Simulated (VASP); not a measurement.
# HfGaMo4Se8 (a cell with a defect) in VASP: further runs

The runs below take HfGaMo4Se8 (a cell with a defect) through single point, with PBE.

Program: VASP 6.6.1. These are calculated values, not measurements. Logs are shortened: lines on timing, memory, paths and dates and some standing lists are left out, and cuts for length are marked.

### 1 Starting point

The cell holds a defect, 14 atoms: a = 7.470 Å, b = 7.486 Å, c = 7.472 Å, α = 59.92°, β = 60.01°, γ = 60.01°.

The cell was built by a generator and needn't be a form met in nature.

### 2 Single point, PBE

File INCAR:

```
  PREC = Accurate
  ENCUT = 520
  EDIFF = 1E-6
  ISMEAR = 1
  SIGMA = 0.15
  LREAL = False
  LASPH = True
  NELM = 100
  ALGO = Fast
  ISIF = 2
  LWAVE = False
  LCHARG = False
  GGA = PE
  NBANDS = 76
```

File KPOINTS:

```
Automatic mesh
0
Gamma
  3 3 3
```

File POSCAR:

```
HfGaMo4Se8
1.0
    0.0022190000      5.2797500000      5.2848230000
    5.2975620000     -0.0025860000      5.2896280000
    5.2898960000      5.2768890000      0.0050790000
Mo Se Ga Hf
4 8 1 1
Direct
    0.3942926802      0.4100376630      0.4050544893
    0.7940559260      0.3990365012      0.4133352309
    0.4031896918      0.3869226741      0.7999277239
    0.4050539110      0.8179601885      0.3840635758
    0.6281861976      0.6326660022      0.6279453666
    0.0929261236      0.6510381179      0.6189066860
    0.6474481040      0.6269852095      0.0885704166
    0.6279459650      0.1062107335      0.6415537549
    0.1414441331      0.1323421875      0.1421247586
    0.5760474055      0.1334031131      0.1578224767
    0.1389800051      0.1198978587      0.5909041054
    0.1608147208      0.5780158563      0.1310901607
    0.9966628935      1.0025250092      0.9814249679
    0.8729879942      0.8893906375      0.3645109082
```

Potentials or basis: VASP PAW PBE potentials, release 64 (Mo_sv, Se, Ga_d, Hf_pv).

On the command line:

```
$ cat potpaw_PBE.64/Mo_sv/POTCAR potpaw_PBE.64/Se/POTCAR potpaw_PBE.64/Ga_d/POTCAR potpaw_PBE.64/Hf_pv/POTCAR > POTCAR
$ mpirun -np 1 vasp_std > vasp.out
```

OUTCAR:

```text
PREC = Accurate
   ENCUT = 520
   EDIFF = 1E-6
   ISMEAR = 1
   LREAL = False
   LASPH = True
   NELM = 100
   ISIF = 2
   GGA = PE

 ion  position               nearest neighbor table
   1  0.394  0.410  0.405-   6 2.47   8 2.54   7 2.56  12 2.76  10 2.84   3 2.90  11 2.96   2 2.98
                             4 3.02
   2  0.794  0.399  0.413-   5 2.41   8 2.47   7 2.58  11 2.83   9 2.91   3 2.91  12 2.97   1 2.98
                             4 3.03
   3  0.403  0.387  0.800-   8 2.37   5 2.53   6 2.64   9 2.80  12 2.82  10 2.89   1 2.90   2 2.91
                             4 3.17
   4  0.405  0.818  0.384-   5 2.49   6 2.59   7 2.60  10 2.63   9 2.71  11 2.72   1 3.02   2 3.03
                             3 3.17
   5  0.628  0.633  0.628-   2 2.41   4 2.49   3 2.53  14 2.65
   6  0.093  0.651  0.619-   1 2.47  14 2.51   4 2.59   3 2.64
   7  0.647  0.627  0.089-   1 2.56   2 2.58   4 2.60
   8  0.628  0.106  0.642-   3 2.37   2 2.47   1 2.54  14 2.62
   9  0.141  0.132  0.142-  13 2.66   4 2.71  14 2.72   3 2.80   2 2.91
  10  0.576  0.133  0.158-  13 2.58   4 2.63  14 2.68   1 2.84   3 2.89
  11  0.139  0.120  0.591-  13 2.38   4 2.72   2 2.83   1 2.96
  12  0.161  0.578  0.131-  13 2.60   1 2.76   3 2.82  14 2.90   2 2.97
  13  0.997  0.003  0.981-  14 2.34  11 2.38  10 2.58  12 2.60   9 2.66
  14  0.873  0.889  0.365-  13 2.34   6 2.51   8 2.62   5 2.65  10 2.68   9 2.72  12 2.90

  LATTYP: Found a triclinic cell.
 ALAT       =    12.9520327548
 B/A-ratio  =     0.5767652492
 C/A-ratio  =     0.8172651518
 COS(alpha) =     0.0005939320
 COS(beta)  =     0.4097377195
 COS(gamma) =     0.8656676385

  Lattice vectors:

 A1 = (  -5.2997810000,  -5.2771640000, -10.5744510000)
 A2 = (  -0.0022190000,  -5.2797500000,  -5.2848230000)
 A3 = ( -10.5852390000,   0.0054470000,  -0.0098840000)

Analysis of symmetry for initial positions (statically):
=====================================================================
 Subroutine PRICEL returns:
 Original cell was already a primitive cell.

 Routine SETGRP: Setting up the symmetry group for a
 triclinic supercell.

 Subroutine GETGRP returns: Found  1 space group operations
 (whereof  1 operations were pure point group operations)
 out of a pool of  2 trial point group operations.

The static configuration has the point symmetry C_1 .

Analysis of symmetry for dynamics (positions and initial velocities):
=====================================================================
 Subroutine PRICEL returns:
 Original cell was already a primitive cell.

 Routine SETGRP: Setting up the symmetry group for a
 triclinic supercell.

 Subroutine GETGRP returns: Found  1 space group operations
 (whereof  1 operations were pure point group operations)
 out of a pool of  2 trial point group operations.

The dynamic configuration has the point symmetry C_1 .

 Subroutine INISYM returns: Found  1 space group operations
 (whereof  1 operations are pure point group operations),
 and found     1 'primitive' translations

----------------------------------------------------------------------------------------

                                     Primitive cell

  volume of cell :     295.3394

  direct lattice vectors                    reciprocal lattice vectors
     0.002219000  5.279750000  5.284823000    -0.094510897  0.094652709  0.094698929
     5.297562000 -0.002586000  5.289628000     0.094334204 -0.094657710  0.094527237
     5.289896000  5.276889000  0.005079000     0.094608368  0.094755181 -0.094703948

  length of vectors
     7.470282399  7.486276391  7.471852716     0.163888170  0.163690020  0.164006480

  position of ions in fractional coordinates (direct lattice)
     0.394292680  0.410037663  0.405054489
     0.794055926  0.399036501  0.413335231
     0.403189692  0.386922674  0.799927724
     0.405053911  0.817960189  0.384063576
     0.628186198  0.632666002  0.627945367
     0.092926124  0.651038118  0.618906686
     0.647448104  0.626985209  0.088570417
     0.627945965  0.106210733  0.641553755
     0.141444133  0.132342188  0.142124759
     0.576047405  0.133403113  0.157822477
     0.138980005  0.119897859  0.590904105
     0.160814721  0.578015856  0.131090161
     0.996662894  0.002525009  0.981424968
     0.872987994  0.889390638  0.364510908

  ion indices of the primitive-cell ions
   primitive index   ion index
                 1           1
                 2           2
                 3           3
                 4           4
                 5           5
                 6           6
                 7           7
                 8           8
                 9           9
                10          10
                11          11
                12          12
                13          13
                14          14

----------------------------------------------------------------------------------------

 KPOINTS: Automatic mesh

Automatic generation of k-mesh.
 Grid dimensions read from file:
 generate k-points for:    3    3    3

 Generating k-lattice:

  Cartesian coordinates                     Fractional coordinates (reciprocal lattice)
    -0.031503632  0.031550903  0.031566310     0.333333333 -0.000000000 -0.000000000
     0.031444735 -0.031552570  0.031509079     0.000000000  0.333333333  0.000000000
     0.031536123  0.031585060 -0.031567983     0.000000000 -0.000000000  0.333333333

  Length of vectors
     0.054629390  0.054563340  0.054668827

  Shift w.r.t. Gamma in fractional coordinates (k-lattice)
     0.000000000  0.000000000  0.000000000

 Subroutine IBZKPT returns following result:
 ===========================================

 Found     14 irreducible k-points:

 Following reciprocal coordinates:
            Coordinates               Weight
  0.000000  0.000000  0.000000      1.000000
  0.333333  0.000000 -0.000000      2.000000
 -0.000000  0.333333  0.000000      2.000000
  0.333333  0.333333 -0.000000      2.000000
 -0.333333  0.333333  0.000000      2.000000
  0.000000 -0.000000  0.333333      2.000000
  0.333333 -0.000000  0.333333      2.000000
 -0.333333 -0.000000  0.333333      2.000000
 -0.000000  0.333333  0.333333      2.000000
  0.333333  0.333333  0.333333      2.000000
 -0.333333  0.333333  0.333333      2.000000
  0.000000 -0.333333  0.333333      2.000000
[... 10 lines left out ...]
 SYSTEM =  unknown system
   PREC   = accura    normal or accurate (medium, high low for compatibility)
   ISTART =      0    job   : 0-new  1-cont  2-samecut
   ICHARG =      2    charge: 1-file 2-atom 10-const
   ISPIN  =      1    spin polarized calculation?
   LNONCOLLINEAR =      F non collinear calculations
   LSORBIT =      F    spin-orbit coupling
   LASPH  =      T    aspherical Exc in radial PAW
   ENCUT  =  520.0 eV  38.22 Ry    6.18 a.u.  13.89 13.92 13.89*2*pi/ulx,y,z
   NELM   =    100;   NELMIN=  2; NELMDL= -5     # of ELM steps
   EDIFF  = 0.1E-05   stopping-criterion for ELM
   LREAL  =      F    real-space projection
   EDIFFG = 0.1E-04   stopping-criterion for IOM
   NSW    =      0    number of steps for IOM
   IBRION =     -1    ionic relax: 0-MD 1-quasi-New 2-CG
   NFREE  =      0    steps in history (QN), initial steepest desc. (CG)
   ISIF   =      2    stress and relaxation
   ISYM   =      2    0-nonsym 1-usesym 2-fastsym
   POTIM  = 0.5000    time-step for ionic-motion
   TEBEG  =    0.0;   TEEND  =   0.0 temperature during run
   PSTRESS=    0.0 pullay stress
   NELECT =     127.0000    total number of electrons
   NUPDOWN=      -1.0000    fix difference up-down
   EMIN   =  10.00;   EMAX   =-10.00  energy-range for DOS
   EFERMI =   0.00;   METHOD = LEGACY
   ISMEAR =     1;   SIGMA  =   0.15  broadening in eV -4-tet -1-fermi 0-gaus
   EFERMI_NEDOS =   21; number of points for ismear=-14 and -15
   IALGO  =     68    algorithm
   IMIX   =      4    mixing-type and parameters
     AMIX     =   0.40;   BMIX     =  1.00
     AMIX_MAG =   1.60;   BMIX_MAG =  1.00
  volume/ion in A,a.u.               =      21.10       142.36
  Fermi-wavevector in a.u.,A,eV,Ry     =   1.235669  2.335076 20.774446  1.526879
  Thomas-Fermi vector in A             =   2.370309
   LORBIT       =      0    0 simple, 1 ext, 2 COOP (PROOUT), +10 PAW based schemes
   GGA     = PE    functional components
   LHFCALC =     F    Hartree Fock is set to
   AEXX    =    0.0000 exact exchange contribution
   IVDW    =     0    specifies the selected vdW correction
   LEPSILON=     F    determine dielectric tensor
   LRPA    =     F    only Hartree local field effects (RPA)
 non-spin polarized calculation
 RMM-DIIS sequential band-by-band and
 Methfessel and Paxton  Order N= 1 SIGMA  =   0.15
  energy-cutoff  :      520.00
  volume of cell :      295.34
 maximum number of plane-waves:      7975
   NGX = 27   NGY = 27   NGZ = 27

 number of electron     126.9999999 magnetization

 Free energy of the ion-electron system (eV)
  ---------------------------------------------------
  ext. energy  EPLUGINS =         0.00000000
  ---------------------------------------------------
  free energy    TOTEN  =       -89.53362206 eV

  energy without entropy =      -89.54374326  energy(sigma->0) =      -89.53699579

 E-fermi :   6.6876     XC(G=0): -10.5057

 val. band max:        6.6651415233   @ k =   0.3333  -0.0000   0.3333
 cond. band min:       6.7188483473   @ k =  -0.0000   0.3333   0.0000
 fundamental gap:      0.0537068240
 Fermi energy:         6.6876148904

 k-point     1 :       0.0000    0.0000    0.0000
  band No.  band energies     occupation
      1     -55.0227      2.00000
      2     -54.9512      2.00000
      3     -54.9287      2.00000
      4     -54.8782      2.00000
      5     -29.3315      2.00000
      6     -29.2275      2.00000
[... 67 lines left out ...]
     74       8.0859     -0.00000
     75       8.3409     -0.00000

 k-point     2 :       0.3333    0.0000   -0.0000
  band No.  band energies     occupation
      1     -55.0227      2.00000
      2     -54.9512      2.00000
      3     -54.9288      2.00000
      4     -54.8782      2.00000
      5     -29.3294      2.00000
      6     -29.2270      2.00000
[... 67 lines left out ...]
     74       8.1430     -0.00000
     75       8.3474     -0.00000

 k-point     3 :      -0.0000    0.3333    0.0000
  band No.  band energies     occupation
      1     -55.0227      2.00000
      2     -54.9512      2.00000
      3     -54.9288      2.00000
      4     -54.8782      2.00000
      5     -29.3298      2.00000
      6     -29.2256      2.00000
[... 847 lines left out ...]
     74       8.0905     -0.00000
     75       8.3520     -0.00000

 k-point    14 :      -0.3333   -0.3333    0.3333
  band No.  band energies     occupation
      1     -55.0227      2.00000
      2     -54.9512      2.00000
      3     -54.9288      2.00000
      4     -54.8782      2.00000
      5     -29.3276      2.00000
      6     -29.2255      2.00000
[... 67 lines left out ...]
     74       8.2191     -0.00000
     75       8.3215     -0.00000
 [bands above 75 left out]

------------------------ aborting loop because EDIFF is reached ----------------------------------------

  FORCE on cell =-STRESS in cart. coord.  units (eV):
  Direction    XX          YY          ZZ          XY          YZ          ZX
  --------------------------------------------------------------------------------------
  -------------------------------------------------------------------------------------
  Total        6.7187491      1.9251241     -1.3885972      4.3079546     -3.1318268     -3.6247244
  in kB       36.4483266     10.4435442     -7.5329565     23.3700847    -16.9897468    -19.6636514
  external PRESSURE =      13.1196381 kB  Pullay stress =       0.0000000 kB

 VOLUME and BASIS-vectors are now :
 -----------------------------------------------------------------------------
  energy-cutoff  :      520.00
  volume of cell :      295.34
      direct lattice vectors                 reciprocal lattice vectors
     0.002219000  5.279750000  5.284823000    -0.094510897  0.094652709  0.094698929
     5.297562000 -0.002586000  5.289628000     0.094334204 -0.094657710  0.094527237
     5.289896000  5.276889000  0.005079000     0.094608368  0.094755181 -0.094703948

 POSITION                                       TOTAL-FORCE (eV/Angst)
 -----------------------------------------------------------------------------------
      4.31577      4.21813      4.25477        -0.955151      0.272900      0.757896
      4.30218      6.37251      6.30930        -1.358297     -1.228653      0.321044
      6.28218      6.34887      4.18153         1.461622     -1.421586      1.085141
      6.36575      4.16313      6.46929        -0.986894      0.603736     -1.636049
      6.67475      6.62863      6.66961         0.966501      0.706166     -0.689309
      6.72307      3.75484      3.93799         0.229472      2.702868      0.041443
      3.79146      3.88412      6.73862         0.936118      0.743769     -0.671728
      3.95780      6.70053      3.88366        -0.305181      0.195608     -0.651791
      1.45323      1.49642      1.44827         0.640070      0.307112      0.440183
      1.54285      3.87385      3.75076         0.586737     -0.883499     -0.239366
      3.76130      3.85160      1.37170         0.317415     -0.474003      0.689659
      3.75589      1.53932      3.90803         0.260475      0.307982     -0.823025
      5.20722     10.44099      5.28553        -2.694657     -2.010656      2.240125
      6.64176      6.53034      9.31998         0.901769      0.178254     -0.864221
 -----------------------------------------------------------------------------------
    total drift:                                0.000419      0.000073     -0.000390

  FREE ENERGIE OF THE ION-ELECTRON SYSTEM (eV)
  ---------------------------------------------------
  free  energy   TOTEN  =       -89.5336220557 eV

  energy  without entropy=      -89.5437432570  energy(sigma->0) =      -89.53699579
```

Run time: 11 min. Hardware: 1 thread of Intel Xeon 6975P-C (Granite Rapids), shared host; peak memory 0.61 GiB.

What came out:

```yaml
Free_energy: -89.5336 eV
Pressure: 1.3 GPa
Largest_force: 4.040 eV/Å
Band_gap_on_the_k_mesh: none (metal or under the smearing width)
```

Forces in eV/Å, atoms in the order of the input:
```
Mo  -0.955  0.273  0.758
Mo  -1.358 -1.229  0.321
Mo   1.462 -1.422  1.085
Mo  -0.987  0.604 -1.636
Se   0.967  0.706 -0.689
Se   0.229  2.703  0.041
Se   0.936  0.744 -0.672
Se  -0.305  0.196 -0.652
Se   0.640  0.307  0.440
Se   0.587 -0.883 -0.239
Se   0.317 -0.474  0.690
Se   0.260  0.308 -0.823
Ga  -2.695 -2.011  2.240
Hf   0.902  0.178 -0.864
```

### 3 Single point, PBE

File INCAR:

```
SYSTEM = HfGaMo4Se8
PREC = Accurate
ENCUT = 520
EDIFF = 1E-7
ISMEAR = 1
SIGMA = 0.15
LREAL = .False.
LASPH = .True.
NELM = 100
ALGO = Fast
ISIF = 2
LWAVE = .False.
LCHARG = .False.
GGA = PE
NBANDS = 76
```

File KPOINTS:

```
regular mesh
0
Gamma
  3 3 3
  0 0 0
```

File POSCAR:

```
HfGaMo4Se8
1.0
    0.0022190000      5.2797500000      5.2848230000
    5.2975620000     -0.0025860000      5.2896280000
    5.2898960000      5.2768890000      0.0050790000
Mo Se Ga Hf
4 8 1 1
Direct
    0.3914102327      0.4141647969      0.4060826093
    0.7970278884      0.3918339856      0.4155664993
    0.4050579691      0.3932748700      0.7998749256
    0.3987561092      0.8362471162      0.3676671932
    0.6266075012      0.6334588957      0.6275553968
    0.0908447374      0.6499934400      0.6223946308
    0.6460393174      0.6254369243      0.0889721755
    0.6257242403      0.0947166763      0.6519315414
    0.1485832177      0.1310596467      0.1549944819
    0.5721026499      0.1312351569      0.1735769709
    0.1397207141      0.1174334581      0.5850458940
    0.1739457575      0.5679722181      0.1277244345
    1.0003592846      1.0092954575      0.9580099383
    0.8695520541      0.8880963399      0.3660245951
```

Potentials or basis: VASP PAW PBE potentials, release 64 (Mo_sv, Se, Ga_d, Hf_pv).

On the command line:

```
$ cat potpaw_PBE.64/Mo_sv/POTCAR potpaw_PBE.64/Se/POTCAR potpaw_PBE.64/Ga_d/POTCAR potpaw_PBE.64/Hf_pv/POTCAR > POTCAR
$ mpirun -np 1 vasp_std > vasp.out
```

Wall time 15 min (1 thread of Intel Xeon 6975P-C (Granite Rapids), shared host); peak memory 0.62 GiB.

Results (log left out):

```yaml
Free_energy: -89.4767 eV
Pressure: 0.9 GPa
Largest_force: 3.730 eV/Å
Band_gap_on_the_k_mesh: none (metal or under the smearing width)
```

Forces on the atoms (eV/Å):
```
Mo  -1.205  0.807  0.450
Mo  -0.985 -1.301  0.198
Mo   0.722 -1.443  0.525
Mo  -1.086  2.495 -2.551
Se   0.562  0.323 -0.464
Se   0.222  2.498  0.203
Se   0.806  0.836 -0.570
Se   0.488 -0.379 -0.038
Se   0.237 -1.244  0.123
Se   0.198 -1.136  0.554
Se   0.190 -0.900  1.172
Se   0.887 -0.225 -0.612
Ga  -0.546  0.130  0.401
Hf  -0.491 -0.461  0.610
```

Stress tensor (GPa, compression positive):
```
 2.83  1.97 -1.74
 1.97  0.65 -1.46
-1.74 -1.46 -0.87
```

Levels at points of the mesh, in eV from the Fermi level:
```csv
k point,band 60,band 61,band 62,band 63,band 64,band 65,band 66,band 67,band 68,band 69
"(0.00, 0.00, 0.00)",-1.26,-1.03,-0.98,-0.91,0.24,0.31,0.43,0.65,0.72,0.81
```

Spin-orbit coupling is left out, which matters for the levels of Hf.

### 4 Single point, PBE

File INCAR:

```
  ALGO = Fast
  EDIFF = 1E-6
  ENCUT = 520
  GGA = PE
  ISIF = 2
  ISMEAR = 1
  LASPH = True
  LCHARG = False
  LREAL = False
  LWAVE = False
  NBANDS = 76
  NELM = 100
  PREC = Accurate
  SIGMA = 0.15
```

File KPOINTS:

```
k-points
0
Gamma
  3 3 3
```

File POSCAR:

```
HfGaMo4Se8
1.0
    0.0022190000      5.2797500000      5.2848230000
    5.2975620000     -0.0025860000      5.2896280000
    5.2898960000      5.2768890000      0.0050790000
Mo Se Ga Hf
4 8 1 1
Direct
    0.3908426073      0.4168125672      0.4062951905
    0.7999007722      0.3850808954      0.4154981690
    0.4054127499      0.4021345436      0.7986283118
    0.3934446414      0.8487550565      0.3550301200
    0.6242367776      0.6339560698      0.6287345221
    0.0915877242      0.6465661551      0.6287952491
    0.6440033909      0.6231962228      0.0919232302
    0.6224701188      0.0841682559      0.6624998270
    0.1541228967      0.1317355954      0.1664651851
    0.5672255599      0.1312380261      0.1876308620
    0.1405829687      0.1175627846      0.5769829702
    0.1851133722      0.5585063006      0.1258174978
    1.0054839449      1.0157816392      0.9333178987
    0.8664205211      0.8870685669      0.3668385317
```

On the command line:

```
$ cat potpaw_PBE.64/Mo_sv/POTCAR potpaw_PBE.64/Se/POTCAR potpaw_PBE.64/Ga_d/POTCAR potpaw_PBE.64/Hf_pv/POTCAR > POTCAR
$ mpirun -np 1 vasp_std > vasp.out
```

Run time: 11 min. Hardware: 1 thread of Intel Xeon 6975P-C (Granite Rapids), shared host; peak memory 0.62 GiB.

Results (log left out):

- Free energy: -88.5892 eV
- Pressure: 1.9 GPa
- Largest force: 5.689 eV/Å
- Band gap on the k mesh: none (metal or under the smearing width)

Forces in eV/Å, atoms in the order of the input:
```
Mo  -1.217  1.131  0.063
Mo  -0.362 -1.084  0.019
Mo  -0.210 -1.254 -0.220
Mo  -1.299  4.494 -3.238
Se   0.096  0.207  0.058
Se   0.213  1.829  0.258
Se   0.549  0.746 -0.304
Se   1.015 -0.765  0.534
Se  -0.094 -3.551  0.034
Se  -0.246 -1.226  1.292
Se  -0.196 -1.371  1.777
Se   1.527 -0.704 -0.387
Ga   1.402  1.808 -1.274
Hf  -1.179 -0.259  1.390
```

Stress tensor (GPa, compression positive):
```
 2.98  1.70 -1.99
 1.70  2.58 -1.71
-1.99 -1.71  0.17
```

Levels at points of the mesh, in eV from the Fermi level:
```tsv
k point	band 60	band 61	band 62	band 63	band 64	band 65	band 66	band 67	band 68	band 69
(0.00, 0.00, 0.00)	-1.22	-1.00	-0.80	-0.68	0.22	0.33	0.40	0.58	0.75	0.79
```
